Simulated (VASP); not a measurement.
These are r2SCAN meta-GGA, VASP's PBE PAW potentials (set 64) (plane waves; VASP) values and carry that method's errors.

A VASP calculation is set up with these files.

INCAR:
```
ALGO=Normal   ! blocked Davidson
ENCUT=400
ISMEAR=0   ! Gaussian
IBRION=2   ! conjugate gradients
ISIF=3   ! ions, shape and volume
NSW=60   ! most ionic steps
LMIXTAU=.TRUE.
PREC=Accurate
SYSTEM=TeSe2
LREAL=.FALSE.   ! projection in real space or not
LWAVE=.FALSE.
NELM=100
EDIFF=1E-6
LMAXMIX=4
LCHARG=.FALSE.
EDIFFG=-0.02   ! ionic stop
SIGMA=0.05   ! width (eV)
METAGGA=R2SCAN
LASPH=.TRUE.   ! aspherical one-centre terms
```

KPOINTS:
```
Automatic
0
gamma
 6 6 4
```

### POSCAR
```
TeSe2
1
    3.6722306578    -2.0372153562    -0.0086819943
    3.6722306578     2.0372153562    -0.0086819943
   -0.1404873049     0.0000000000     5.3605961188
Te Se
1 2
Direct
  0.7222132106   0.2777867894   0.5000000000
  0.0152916056   0.7375048163   0.8374089671
  0.2624951837   0.9847083944   0.1625910329
```

POTCAR, in this order: Te Se (PBE.64 set). Program: vasp_std.

### Question
What will the output report for the number of irreducible k-points (NKPTS), number of bands (NBANDS), largest plane-wave count, number of space-group operations, FFT grid (NGX, NGY, NGZ)?

### Answer

```yaml
number of irreducible k-points (NKPTS): 47
number of bands (NBANDS): 13
largest_plane_wave_count: 1476
number_of_space_group_operations: 2
FFT grid (NGX, NGY, NGZ): 28 × 28 × 36
```

The structure comes from a computed database's TeSe2 entry (C2); how it stands against other phases isn't given here. This run relaxes it. Symmetry was kept, so distortions that lower it aren't found. The start is the result of an earlier pass.
